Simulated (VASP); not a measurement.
Calculation: MS2 meta-GGA, VASP's PBE PAW potentials (set 64) (plane waves; VASP).

VASP input:

### POSCAR
```
AlB2
1
    1.4796773412    -2.5628758826     0.0000000000
    1.4796773412     2.5628758826     0.0000000000
    0.0000000000     0.0000000000     3.2713465036
Al B
1 2
Direct
  1.0000000000   1.0000000000   1.0000000000
  0.3333330000   0.6666670000   0.5000000000
  0.6666670000   0.3333330000   0.5000000000
```

**KPOINTS**
```
K-points
0
Gamma
 12 12 9
```

**INCAR**
```
ALGO = Normal
EDIFF = 1E-7
EDIFFG = -0.01
ENCUT = 520
IBRION = 2
ISIF = 4
ISMEAR = 1
LASPH = .TRUE.
LCHARG = .FALSE.
LMIXTAU = .TRUE.
LREAL = .FALSE.
LWAVE = .FALSE.
METAGGA = MS2
NELM = 100
NSW = 30
PREC = Accurate
SIGMA = 0.1
SYSTEM = AlB2
```

POTCAR, in this order: Al B (PBE.64 set). Program: vasp_std.

What VASP printed:

OSZICAR:
```
       N       E                     dE             d eps       ncg     rms          rms(c)
DAV:   1    -0.811872857154E+01   -0.81187E+01   -0.39515E+03  1640   0.873E+02
DAV:   2    -0.314272149405E+02   -0.23308E+02   -0.22014E+02  2192   0.126E+02
DAV:   3    -0.316671202134E+02   -0.23991E+00   -0.23987E+00  2120   0.149E+01
DAV:   4    -0.316675749855E+02   -0.45477E-03   -0.45477E-03  2296   0.568E-01
DAV:   5    -0.316675752264E+02   -0.24092E-06   -0.24029E-06  2168   0.107E-02    0.765E+00
DAV:   6    -0.241587161745E+02    0.75089E+01   -0.35551E+00  1680   0.144E+01    0.369E+00
DAV:   7    -0.238891140692E+02    0.26960E+00   -0.11395E+00  1952   0.100E+01    0.165E+00
DAV:   8    -0.242804470421E+02   -0.39133E+00   -0.38930E-01  2064   0.682E+00    0.815E-01
DAV:   9    -0.241420724213E+02    0.13837E+00   -0.28850E-01  1592   0.684E+00    0.338E-01
DAV:  10    -0.242619931914E+02   -0.11992E+00   -0.32512E-01  1520   0.731E+00    0.495E-01
DAV:  11    -0.242688240679E+02   -0.68309E-02   -0.74744E-03  2200   0.899E-01    0.197E-01
DAV:  12    -0.242804520791E+02   -0.11628E-01   -0.41465E-03  1680   0.808E-01    0.133E-01
DAV:  13    -0.242857622877E+02   -0.53102E-02   -0.50404E-03  1560   0.974E-01    0.969E-02
DAV:  14    -0.242857685932E+02   -0.63055E-05   -0.37394E-05  2552   0.643E-02    0.134E-01
DAV:  15    -0.242864703360E+02   -0.70174E-03   -0.65821E-04  1568   0.335E-01    0.147E-01
DAV:  16    -0.242864161588E+02    0.54177E-04   -0.62147E-05  1872   0.126E-01    0.176E-01
DAV:  17    -0.242865244231E+02   -0.10826E-03   -0.42696E-05  1616   0.104E-01    0.161E-01
DAV:  18    -0.242865142723E+02    0.10151E-04   -0.45945E-07  2216   0.122E-02    0.156E-01
DAV:  19    -0.242865278624E+02   -0.13590E-04   -0.60118E-06  1576   0.350E-02    0.116E-01
DAV:  20    -0.242865033278E+02    0.24535E-04   -0.82536E-07  1608   0.160E-02    0.899E-02
DAV:  21    -0.242865199067E+02   -0.16579E-04   -0.39442E-07  1664   0.108E-02    0.605E-02
DAV:  22    -0.242865018891E+02    0.18018E-04   -0.58031E-07  1568   0.124E-02    0.265E-02
DAV:  23    -0.242865125890E+02   -0.10700E-04   -0.78161E-08  1048   0.494E-03    0.821E-03
DAV:  24    -0.242865071471E+02    0.54418E-05   -0.11944E-08   800   0.191E-03    0.162E-03
DAV:  25    -0.242865109451E+02   -0.37980E-05   -0.11611E-08   768   0.166E-03    0.338E-04
DAV:  26    -0.242865084919E+02    0.24532E-05   -0.73880E-09   784   0.138E-03    0.505E-04
DAV:  27    -0.242865105586E+02   -0.20667E-05   -0.24054E-09   776   0.767E-04    0.182E-04
DAV:  28    -0.242865100011E+02    0.55756E-06   -0.22819E-10   784   0.249E-04    0.357E-05
DAV:  29    -0.242865102636E+02   -0.26253E-06   -0.42640E-11   776   0.104E-04    0.212E-05
DAV:  30    -0.242865102030E+02    0.60568E-07   -0.10043E-11   768   0.484E-05
   1 F= -.24286510E+02 E0= -.24286321E+02  d E =-.242865E+02
```

**OUTCAR**
```
------------------------ aborting loop because EDIFF is reached ----------------------------------------
  FORCE on cell =-STRESS in cart. coord.  units (eV):
  Direction    XX          YY          ZZ          XY          YZ          ZX
  --------------------------------------------------------------------------------------
  Total        0.9220218      0.9220214      0.8920670     -0.0000000      0.0000000     -0.0000000
  in kB       59.5388742     59.5388533     57.6045652     -0.0000000      0.0000000     -0.0000000
  external PRESSURE =      58.8940975 kB  Pullay stress =       0.0000000 kB
  volume of cell :       24.81
      direct lattice vectors                 reciprocal lattice vectors
     1.479677341 -2.562875883  0.000000000     0.337911507 -0.195093334  0.000000000
     1.479677341  2.562875883  0.000000000     0.337911507  0.195093334  0.000000000
     0.000000000  0.000000000  3.271346504     0.000000000  0.000000000  0.305684524
 POSITION                                       TOTAL-FORCE (eV/Angst)
 -----------------------------------------------------------------------------------
      0.00000      0.00000      0.00000         0.000000      0.000000      0.000000
      1.47968      0.85429      1.63567         0.000000     -0.000000      0.000000
      1.47968     -0.85429      1.63567        -0.000000      0.000000      0.000000
 -----------------------------------------------------------------------------------
    total drift:                                0.000000     -0.000000      0.000000
  FREE ENERGIE OF THE ION-ELECTRON SYSTEM (eV)
  ---------------------------------------------------
  free  energy   TOTEN  =       -24.2865102030 eV

  energy  without entropy=      -24.2859435163  energy(sigma->0) =      -24.28632131

 reached required accuracy - stopping structural energy minimisation
```
(Selected blocks of OUTCAR.)

The compound is AlB2 in the AlB2 type structure. This cell is one point of a volume scan, at 0.97 of the reference volume. The electron count is odd and the run is not spin-polarised, which forces a metal.
